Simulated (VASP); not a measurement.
## Quasiparticle energies of ZnSe (Stilleite) in VASP

Wanted: how far GW moves the Kohn-Sham levels of ZnSe (Stilleite). The cell is of the zinc-blende type, one of the forms listed for this formula, which need not be the common one. The start is a cell from a database of measured crystal structures.

Main program and level: VASP 6.6.1; LDA, spin-orbit coupling; plane waves and PAW (Se_GW, Zn_sv_GW), in the first sound run; inputs show where later runs differ.

**1. Starting point**

The structure is cubic, space group F-43m (No. 216). Conventional cell: a = 5.668 Å, b = 5.668 Å, c = 5.668 Å, α = 90.00°, β = 90.00°, γ = 90.00°. Nearest to Se lie 4 Zn at 2.45 Å. Nearest to Zn lie 4 Se at 2.45 Å. Farther neighbours and most contacts between anions are not listed.

Coordinates:

```cif
data_structure
_symmetry_space_group_name_H-M 'P 1'
_symmetry_Int_Tables_number 1
_cell_length_a 4.0076
_cell_length_b 4.0076
_cell_length_c 4.0076
_cell_angle_alpha 60.000
_cell_angle_beta 60.000
_cell_angle_gamma 60.000
_cell_volume 45.51
loop_
_atom_site_label
_atom_site_type_symbol
_atom_site_fract_x
_atom_site_fract_y
_atom_site_fract_z
_atom_site_occupancy
Se1 Se 0.75000 0.75000 0.75000 1
Zn2 Zn 0.00000 0.00000 0.00000 1
```

**2. Ground state**

The orbitals come from a self-consistent LDA run with a tight EDIFF and a narrow smearing. KPOINTS_OPT adds the bands along a path, which shows whether the mesh holds the band edges.

INCAR reads:

```
SYSTEM = ZnSe
PREC = Accurate
ENCUT = 430
EDIFF = 1E-08
NELM = 100
ISMEAR = 0
SIGMA = 0.01
LREAL = .FALSE.
ALGO = Normal
GGA = CA
LNONCOLLINEAR = .TRUE.
MAGMOM = 0 0 0 0 0 0
NBANDS = 38
GGA_COMPAT = .FALSE.
LASPH = .TRUE.
LSORBIT = .TRUE.
LORBIT = 11
LWAVE = .TRUE.
LCHARG = .FALSE.
KPAR = 8
```

POSCAR reads:

```
ZnSe
1.0
    0.0000000000      2.8338000000      2.8338000000
    2.8338000000      0.0000000000      2.8338000000
    2.8338000000      2.8338000000      0.0000000000
Se Zn
1 1
Direct
    0.7500000000      0.7500000000      0.7500000000
    0.0000000000      0.0000000000      0.0000000000
```

KPOINTS reads:

```
Automatic mesh
0
Gamma
4 4 4
0 0 0
```

KPOINTS_OPT reads:

```
Line mode
12
Line-mode
Reciprocal
  0.00000000   0.00000000   0.00000000 GAMMA
  0.50000000   0.00000000   0.50000000 X

  0.50000000   0.00000000   0.50000000 X
  0.50000000   0.25000000   0.75000000 W

  0.50000000   0.25000000   0.75000000 W
  0.37500000   0.37500000   0.75000000 K

  0.37500000   0.37500000   0.75000000 K
  0.00000000   0.00000000   0.00000000 GAMMA

  0.00000000   0.00000000   0.00000000 GAMMA
  0.50000000   0.50000000   0.50000000 L

  0.50000000   0.50000000   0.50000000 L
  0.62500000   0.25000000   0.62500000 U

  0.62500000   0.25000000   0.62500000 U
  0.50000000   0.25000000   0.75000000 W

  0.50000000   0.25000000   0.75000000 W
  0.50000000   0.50000000   0.50000000 L

  0.50000000   0.50000000   0.50000000 L
  0.37500000   0.37500000   0.75000000 K

  0.62500000   0.25000000   0.62500000 U
  0.50000000   0.00000000   0.50000000 X
```

Potentials, in the order of the species: Se_GW and Zn_sv_GW (LDA family, release 64).

Started as:

```sh
$ mpirun -np 8 vasp_ncl
```

What it wrote:

```text
[banner, memory and clock lines left out]
running    8 mpi-ranks, on    1 nodes
 distrk:  each k-point on    1 cores,    8 groups
 distr:  one band on    1 cores,    1 groups

 POSCAR found type information on POSCAR SeZn
 POSCAR found :  2 types and       2 ions
|                                                                             |
|           W    W    AA    RRRRR   N    N  II  N    N   GGGG   !!!           |
|           W    W   A  A   R    R  NN   N  II  NN   N  G    G  !!!           |
|           W    W  A    A  R    R  N N  N  II  N N  N  G       !!!           |
|           W WW W  AAAAAA  RRRRR   N  N N  II  N  N N  G  GGG   !            |
|           WW  WW  A    A  R   R   N   NN  II  N   NN  G    G                |
|           W    W  A    A  R    R  N    N  II  N    N   GGGG   !!!           |
|                                                                             |
|     For optimal performance we recommend to set                             |
|       NCORE = 2 up to number-of-cores-per-socket                            |
|     NCORE specifies how many cores store one orbital (NPAR=cpu/NCORE).      |
|     This setting can greatly improve the performance of VASP for DFT.       |
|     The default, NCORE=1 might be grossly inefficient on modern             |
|     multi-core architectures or massively parallel machines. Do your        |
|     Unfortunately you need to use the default for GW and RPA                |
|     calculations (for HF NCORE is supported but not extensively tested      |
|     yet).                                                                   |
|                                                                             |

 LDA part: xc-table for (Slater(with rela. corr.)+CA(PZ))
 , standard interpolation
 POSCAR, INCAR and KPOINTS ok, starting setup
 FFT: planning ... GRIDC
 FFT: planning ... GRID_SOFT
 FFT: planning ... GRID
 WAVECAR not read
 entering main loop
       N       E                     dE             d eps       ncg     rms          rms(c)
DAV:   1     0.332369273315E+03    0.33237E+03   -0.13606E+04  1322   0.403E+03
DAV:   2     0.253342906720E+02   -0.30703E+03   -0.29131E+03  1456   0.118E+03
DAV:   3    -0.642598133137E+01   -0.31760E+02   -0.31580E+02  1464   0.352E+02
DAV:   4    -0.761982011158E+01   -0.11938E+01   -0.11929E+01  1364   0.457E+01
DAV:   5    -0.767496967985E+01   -0.55150E-01   -0.55140E-01  1224   0.167E+01    0.258E+00
DAV:   6    -0.737442932179E+01    0.30054E+00   -0.63644E-01  1400   0.977E+01    0.129E+00
DAV:   7    -0.734328677364E+01    0.31143E-01   -0.34491E-01  1224   0.286E+01    0.580E-01
DAV:   8    -0.733832508147E+01    0.49617E-02   -0.13386E-02  1464   0.934E+00    0.291E-01
DAV:   9    -0.733716027173E+01    0.11648E-02   -0.27181E-03  1248   0.715E-01    0.390E-02
DAV:  10    -0.733715205983E+01    0.82119E-05   -0.19942E-04  1468   0.434E-01    0.244E-02
DAV:  11    -0.733715230993E+01   -0.25010E-06   -0.75659E-06  1284   0.529E-02    0.965E-03
DAV:  12    -0.733715330954E+01   -0.99961E-06   -0.10904E-06  1280   0.372E-02    0.182E-03
DAV:  13    -0.733715336824E+01   -0.58698E-07   -0.26894E-07  1368   0.416E-02    0.960E-04
DAV:  14    -0.733715335552E+01    0.12717E-07   -0.81493E-08  1188   0.250E-02    0.152E-04
DAV:  15    -0.733715335537E+01    0.14643E-09   -0.10891E-09   528   0.255E-03
   1 F= -.73371534E+01 E0= -.73371534E+01  d E =-.223930E-86  mag=     0.0000    -0.0000    -0.0000
 Start KPOINTS_OPT (optional k-point list driver)
k-point batch [1-10\120]
       N       E                     dE             ncg
DAV:   1    -0.411755276098E+04   -0.69577E+04     1344
DAV:   2    -0.723401267764E+04   -0.31165E+04     1456
DAV:   3    -0.756258805501E+04   -0.32858E+03     1488
DAV:   4    -0.757455012284E+04   -0.11962E+02     1352
DAV:   5    -0.757515454322E+04   -0.60442E+00     1264
DAV:   6    -0.757519971367E+04   -0.45170E-01     1400
DAV:   7    -0.757520109066E+04   -0.13770E-02     1232
DAV:   8    -0.757520132870E+04   -0.23804E-03     1408
DAV:   9    -0.757520133440E+04   -0.56914E-05     1232
DAV:  10    -0.757520133528E+04   -0.88828E-06     1256
DAV:  11    -0.757520133532E+04   -0.34738E-07      912
DAV:  12    -0.757520133532E+04   -0.38171E-08      672
[...]
k-point batch [111-120\120]
       N       E                     dE             ncg
DAV:   1    -0.428289622288E+04   -0.12797E+05     1322
DAV:   2    -0.731692980484E+04   -0.30340E+04     1448
DAV:   3    -0.763901523931E+04   -0.32209E+03     1432
DAV:   4    -0.765328442920E+04   -0.14269E+02     1408
DAV:   5    -0.765399038555E+04   -0.70596E+00     1232
DAV:   6    -0.765406091268E+04   -0.70527E-01     1392
DAV:   7    -0.765406302240E+04   -0.21097E-02     1208
DAV:   8    -0.765406338950E+04   -0.36711E-03     1376
DAV:   9    -0.765406339994E+04   -0.10440E-04     1208
DAV:  10    -0.765406340162E+04   -0.16785E-05     1304
DAV:  11    -0.765406340169E+04   -0.68869E-07      936
DAV:  12    -0.765406340170E+04   -0.10808E-07      928
DAV:  13    -0.765406340170E+04   -0.16462E-08      760
 writing wavefunctions
```

It took 51 s on 8 MPI ranks of Intel Xeon 6975P-C (Granite Rapids), shared host; peak memory 1.9 GiB; 6.5 min of CPU time.

Lines that name or quote the potential files are left out of all logs, and their timing lines are given in words.

Parts of OUTCAR (step 2):

```text
ion  position               nearest neighbor table
   1  0.750  0.750  0.750-   2 2.45   2 2.45   2 2.45   2 2.45
   2  0.000  0.000  0.000-   1 2.45   1 2.45   1 2.45   1 2.45

  LATTYP: Found a face centered cubic cell.
 ALAT       =     5.6676000000

 Subroutine GETGRP returns: Found 24 space group operations
 (whereof 24 operations were pure point group operations)

The static configuration has the point symmetry T_d .

 Found     10 irreducible k-points:

   k-points           NKPTS =     10   k-points in BZ     NKDIM =     10   number of bands    NBANDS=     38

   dimension x,y,z NGX =    28 NGY =   28 NGZ =   28
   dimension x,y,z NGXF=    56 NGYF=   56 NGZF=   56

   ENCUT  =  430.0 eV  31.60 Ry    5.62 a.u.   6.78  6.78  6.78*2*pi/ulx,y,z

   NELECT =      26.0000    total number of electrons

 k-points in reciprocal lattice and weights: Automatic mesh
   0.00000000  0.00000000  0.00000000       0.016
   0.25000000  0.00000000  0.00000000       0.062
  -0.25000000  0.00000000  0.00000000       0.062
   0.50000000  0.00000000  0.00000000       0.062
   0.25000000  0.25000000  0.00000000       0.094
   0.50000000  0.25000000  0.00000000       0.188
   0.50000000 -0.25000000  0.00000000       0.188
  -0.25000000  0.25000000  0.00000000       0.188
   0.50000000  0.50000000  0.00000000       0.047
  -0.25000000  0.50000000  0.25000000       0.094

 average (electrostatic) potential at core
       1 -61.1856       2 -80.6283

 E-fermi :   2.7376

 k-point     1 :       0.0000    0.0000    0.0000
  band No.  band energies     occupation
    ...
     22       2.2058      1.00000
     23       2.5995      1.00000
     24       2.5995      1.00000
     25       2.5995      1.00000
     26       2.5995      1.00000
     27       3.4992      0.00000
     28       3.4992      0.00000
     29       8.0414      0.00000
     30       8.0414      0.00000
     31       8.1925      0.00000
    ...

 k-point     2 :       0.2500    0.0000    0.0000
  band No.  band energies     occupation
    ...
     22      -0.6654      1.00000
     23       1.8621      1.00000
     24       1.8621      1.00000
     25       2.0997      1.00000
     26       2.1126      1.00000
     27       5.0138      0.00000
     28       5.0138      0.00000
     29       8.7262      0.00000
     30       8.7262      0.00000
     31       8.8255      0.00000
    ...

 k-point     3 :      -0.2500    0.0000    0.0000
  band No.  band energies     occupation
    ...
     22      -0.6654      1.00000
     23       1.8621      1.00000
     24       1.8621      1.00000
     25       2.0997      1.00000
     26       2.1126      1.00000
     27       5.0138      0.00000
     28       5.0138      0.00000
     29       8.7262      0.00000
     30       8.7262      0.00000
     31       8.8255      0.00000
    ...

  Total       -0.9066654     -0.9066654     -0.9066654     -0.0000000      0.0000000     -0.0000000
  in kB      -31.9168526    -31.9168526    -31.9168526     -0.0000000      0.0000000     -0.0000000
  external PRESSURE =     -31.9168526 kB  Pullay stress =       0.0000000 kB

  energy-cutoff  :      430.00
  volume of cell :       45.51
      direct lattice vectors                 reciprocal lattice vectors
     0.000000000  2.833800000  2.833800000    -0.176441527  0.176441527  0.176441527
     2.833800000  0.000000000  2.833800000     0.176441527 -0.176441527  0.176441527
     2.833800000  2.833800000  0.000000000     0.176441527  0.176441527 -0.176441527

 POSITION                                       TOTAL-FORCE (eV/Angst)
 -----------------------------------------------------------------------------------
      4.25070      4.25070      4.25070         0.000000      0.000000      0.000000
      0.00000      0.00000      0.00000        -0.000000     -0.000000     -0.000000
 -----------------------------------------------------------------------------------
    total drift:                                0.000001      0.000001      0.000001

  FREE ENERGIE OF THE ION-ELECTRON SYSTEM (eV)
  ---------------------------------------------------
  free  energy   TOTEN  =        -7.3371533554 eV

  energy  without entropy=       -7.3371533554  energy(sigma->0) =       -7.33715336

 Spin-Orbit-Coupling matrix elements
 Ion:    1  E_soc:     -0.0456772
 Ion:    2  E_soc:     -0.1344062

 total charge
# of ion       s       p       d       f       tot
--------------------------------------------------
    1        1.423   2.386   0.029   0.000   3.838
    2        2.301   6.196   9.452   0.002  17.951
--------------------------------------------------
tot          3.724   8.582   9.481   0.002  21.789

 magnetization (x)
# of ion       s       p       d       f       tot
--------------------------------------------------
    1       -0.000  -0.000  -0.000   0.000  -0.000
    2        0.000  -0.000   0.000   0.000  -0.000
--------------------------------------------------
tot         -0.000  -0.000   0.000   0.000  -0.000

 magnetization (y)
# of ion       s       p       d       f       tot
--------------------------------------------------
    1        0.000   0.000  -0.000   0.000   0.000
    2        0.000  -0.000   0.000   0.000  -0.000
--------------------------------------------------
tot          0.000  -0.000  -0.000   0.000  -0.000

 magnetization (z)
# of ion       s       p       d       f       tot
--------------------------------------------------
    1       -0.000  -0.000  -0.000   0.000  -0.000
    2       -0.000  -0.000   0.000   0.000  -0.000
--------------------------------------------------
tot         -0.000  -0.000   0.000   0.000  -0.000

[... 3 further parts left out ...]
```

LASPH is on here and off in scalar runs of this session, so a comparison with those holds both changes.

This step gave:

```yaml
free_energy_toten: -7.337 eV
fermi_energy: 2.738 eV
pressure: -3.192 GPa
least_gap_on_mesh_and_path: 0.8997 eV
least_direct_gap_on_mesh_and_path: 0.8997 eV
```

The spin moment in the PAW sphere vanishes on all atoms.

On-site spin-orbit energy by atom:

```
atom  on-site spin-orbit energy (eV)
 Se1                          -0.046
 Zn2                          -0.134
```

The highest empty bands on the path are converged less tightly, to about 0.1 eV. Electronic bands along the path, in eV, zero at the valence-band top; v1 is the highest filled band, c1 the lowest empty one:

```
          point     v4     v3     v2     v1    c1    c2    c3    c4
              Γ   0.00   0.00   0.00   0.00  0.90  0.90  5.44  5.44
0.45 of the way  -1.34  -1.34  -1.15  -1.15  3.57  3.57  3.83  3.83
              X  -2.43  -2.43  -2.26  -2.26  2.65  2.65  3.17  3.17
0.55 of the way  -2.81  -2.69  -2.60  -2.59  3.69  3.72  4.10  4.19
              W  -3.06  -2.88  -2.83  -2.81  5.10  5.19  5.30  5.39
0.45 of the way  -3.23  -3.11  -2.41  -2.37  4.12  4.17  5.29  5.41
              K  -3.34  -3.23  -1.94  -1.94  3.27  3.27  5.27  5.38
0.45 of the way  -2.20  -2.11  -0.74  -0.73  3.59  3.67  5.79  5.88
              Γ   0.00   0.00   0.00   0.00  0.90  0.90  5.44  5.44
0.45 of the way  -0.68  -0.68  -0.44  -0.42  2.40  2.40  6.02  6.02
              L  -1.13  -1.13  -0.89  -0.89  2.21  2.21  6.09  6.09
0.45 of the way  -2.28  -2.21  -1.33  -1.33  3.36  3.40  5.51  5.54
              U  -3.34  -3.23  -1.94  -1.94  3.27  3.27  5.27  5.38
0.45 of the way  -3.26  -3.14  -2.30  -2.26  3.89  3.92  5.29  5.41
              W  -3.06  -2.88  -2.83  -2.81  5.10  5.19  5.30  5.39
0.45 of the way  -2.79  -2.70  -1.75  -1.70  4.07  4.15  5.21  5.23
              L  -1.13  -1.13  -0.89  -0.89  2.21  2.21  6.09  6.09
0.45 of the way  -2.28  -2.21  -1.33  -1.33  3.36  3.40  5.51  5.54
              K  -3.34  -3.23  -1.94  -1.94  3.27  3.27  5.27  5.38
      jump to U  -3.34  -3.23  -1.94  -1.94  3.27  3.27  5.27  5.38
0.45 of the way  -2.84  -2.77  -2.21  -2.21  2.95  2.96  3.86  3.92
              X  -2.43  -2.43  -2.26  -2.26  2.65  2.65  3.17  3.17
```

Of the projections kept (Se, Zn), the largest for each band there, as a share of the weight inside these atoms' spheres; weight between the spheres isn't counted:

```
point       v4       v3       v2       v1       c1       c2       c3       c4
    Γ  Se 0.83  Se 0.83  Se 0.83  Se 0.83  Se 0.58  Se 0.58  Zn 0.61  Zn 0.61
    X  Se 0.84  Se 0.84  Se 0.83  Se 0.83  Zn 0.51  Zn 0.51  Zn 0.56  Zn 0.56
    W  Se 0.73  Se 0.73  Se 0.84  Se 0.81  Se 0.69  Se 0.79  Se 0.68  Se 0.63
    K  Se 0.76  Se 0.76  Se 0.82  Se 0.82  Zn 0.53  Zn 0.53  Se 0.68  Se 0.68
    Γ  Se 0.83  Se 0.83  Se 0.83  Se 0.83  Se 0.58  Se 0.58  Zn 0.61  Zn 0.61
    L  Se 0.81  Se 0.81  Se 0.82  Se 0.82  Zn 0.54  Zn 0.54  Zn 0.51  Zn 0.51
```

The cell has a gap of 0.900 eV on mesh and path and a pressure of -3.2 GPa, which holds the misfit of the given cell and coordinates with this functional, and any error of cutoff, mesh and data sets.

[end of part 1 of 4]

[Lines on the potential files, build, host, timing and source positions are cut from VASP's logs without a mark.]

[Logs are printed without paths, hosts, clocks, repeated set-up lines and the standing remarks that a program may print on its own settings, such as how far it seeks lower states.]

[Hosts, paths, dates, database ids (printed as entryN), source tags and the programs' standing remarks are cut or masked in the printed files.]

[Pressures printed for these runs are not shown converged in the cutoff: they can be off by several GPa and have the wrong sign.]

[In band tables of VASP the shares of atoms and orbitals are scaled to a sum of 1 inside the atoms' spheres.]
